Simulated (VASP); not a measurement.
Here is the system:

```yaml
crystal:
  lattice:
    - [2.56967, 1.48360, 4.65800]
    - [-2.56967, 1.48360, 4.65800]
    - [0.00000, -2.96720, 4.65800]
  atoms:
    - { symbol: Mg, position: [0.50000, 0.50000, 0.50000] }
    - { symbol: W, position: [0.00000, 0.00000, 0.00000] }
    - { symbol: F, position: [0.24539, 0.63491, 0.86538] }
    - { symbol: F, position: [0.75461, 0.36509, 0.13462] }
    - { symbol: F, position: [0.86538, 0.24539, 0.63491] }
    - { symbol: F, position: [0.13462, 0.75461, 0.36509] }
    - { symbol: F, position: [0.63491, 0.86538, 0.24539] }
    - { symbol: F, position: [0.36509, 0.13462, 0.75461] }
```

These are PBEsol GGA, VASP's PBE PAW potentials (set 64) (plane waves; VASP) values and carry that method's errors. Settings: 400 eV cut-off, 3×3×3 Γ-centred mesh, Fermi-Dirac smearing of 0.010 eV, potentials Mg W_sv F.

At this cut-off the stress carries a Pulay error, which pulls relaxed volumes low. The run has a spin-polarised start. Other spin orders were not tried in this run.

### Question
Which forces act on the atoms, in eV/Å?

### Answer

```csv
atom,Fx,Fy,Fz
Mg1,0.000,0.000,0.000
W2,0.000,0.000,0.000
F3,-0.138,-0.008,0.083
F4,0.138,0.008,-0.083
F5,0.076,-0.115,0.083
F6,-0.076,0.115,-0.083
F7,0.062,0.124,0.083
F8,-0.062,-0.124,-0.083
```

### Question
Give the stress tensor in GPa (positive for a compressed cell).

### Answer

```
-10.47    0.00    0.00
  0.00  -10.47    0.00
  0.00    0.00  -10.12
```
The pressure is its mean diagonal, -10.35 GPa.

The structure comes from a computed database's MgWF6 entry; how it stands against other phases isn't given here. The cell was not relaxed at this level. The k-mesh is coarse (spacing up to 0.49 per Å, 2π included), so the numbers may not be converged in it.
